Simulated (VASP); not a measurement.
All values below come from LDA (Ceperley-Alder, Perdew-Zunger) with spin-orbit coupling, VASP's LDA PAW potentials (set 64) (plane waves; VASP).

VASP ran on this input.

### INCAR
```
EDIFF = 1E-6   # SCF stop (eV)
SYSTEM = PtSe2
NELM = 100   # most electronic steps
LREAL = F
LCHARG = F
GGA_COMPAT = F
ENCUT = 400
LSORBIT = T
ISMEAR = 0
LWAVE = F
LASPH = T
ALGO = Normal   # blocked Davidson
PREC = Accurate
LMAXMIX = 6
SIGMA = 0.05   # width (eV)
MAGMOM = 0 0 0 0 0 0 0 0 0
```

File POSCAR:
```
PtSe2
1.0
  3.7449848361   0.0000000000   0.0000000000
 -1.8724924180   3.2432521128   0.0000000000
  0.0000000000   0.0000000000   4.7526762549
Pt Se
1 2
Cart
 -1.8724924180   3.2432521128   0.0000000000
  1.8724942906   1.0810829565   3.4902324931
 -0.0000018725   2.1621691563   1.2624437618
```

**KPOINTS**
```
Automatic mesh
0
gamma
 9 9 6
0 0 0
```

### KPOINTS_OPT
```
k-points along high-symmetry lines
5
Line-mode
Reciprocal
  0.000000   0.000000   0.000000 ! GAMMA
  0.500000   0.000000   0.000000 ! M

  0.500000   0.000000   0.000000 ! M
  0.333333   0.333333   0.000000 ! K

  0.333333   0.333333   0.000000 ! K
  0.000000   0.000000   0.000000 ! GAMMA

  0.000000   0.000000   0.000000 ! GAMMA
  0.000000   0.000000   0.500000 ! A

  0.000000   0.000000   0.500000 ! A
  0.500000   0.000000   0.500000 ! L

  0.500000   0.000000   0.500000 ! L
  0.333333   0.333333   0.500000 ! H

  0.333333   0.333333   0.500000 ! H
  0.000000   0.000000   0.500000 ! A

  0.500000   0.000000   0.500000 ! L
  0.500000   0.000000   0.000000 ! M

  0.333333   0.333333   0.500000 ! H
  0.333333   0.333333   0.000000 ! K
```

POTCAR, in this order: Pt Se (LDA.64 set). Program: vasp_ncl.

Problem. What will the output report for the number of irreducible k-points (NKPTS), number of bands (NBANDS), largest plane-wave count, number of space-group operations, FFT grid (NGX, NGY, NGZ)?

Solution. 
```yaml
number of irreducible k-points (NKPTS): 62
number of bands (NBANDS): 30
largest_plane_wave_count: 2136
number_of_space_group_operations: 12
FFT grid (NGX, NGY, NGZ): 24 × 24 × 32
```

The structure comes from a computed database's PtSe2 entry (P-3m1); how it stands against other phases isn't given here. It was relaxed first, which changed the volume by -17 %.
